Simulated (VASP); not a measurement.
```yaml
crystal:
  lattice:
    - [0.00000, 2.94588, 2.90973]
    - [2.98961, 0.00000, 2.90973]
    - [2.98961, 2.94588, 0.00000]
  atoms:
    - { symbol: Al, position: [0.25000, 0.25000, 0.25000] }
    - { symbol: Al, position: [0.75000, 0.75000, 0.75000] }
    - { symbol: Pt, position: [0.98473, 0.01527, 0.01527] }
```

Computed with PBE GGA, VASP's PBE PAW potentials (set 64) (plane waves; VASP). Settings: 400 eV cut-off, 8×8×8 Γ-centred mesh, first-order Methfessel-Paxton smearing of 0.10 eV, potentials Al Pt.

Give the force on each atom (eV/Å).

```csv
atom,Fx,Fy,Fz
Al1,0.418,0.000,0.000
Al2,0.418,0.000,0.000
Pt3,-0.836,0.000,0.000
```

Give the stress tensor in GPa (positive for a compressed cell).

```
2.99  0.00  0.00
0.00  3.77  0.00
0.00  0.00  4.44
```
The pressure is its mean diagonal, 3.73 GPa.

The compound is PtAl2 in the fluorite structure. The cell was not relaxed at this level, atoms are displaced from their ideal sites.
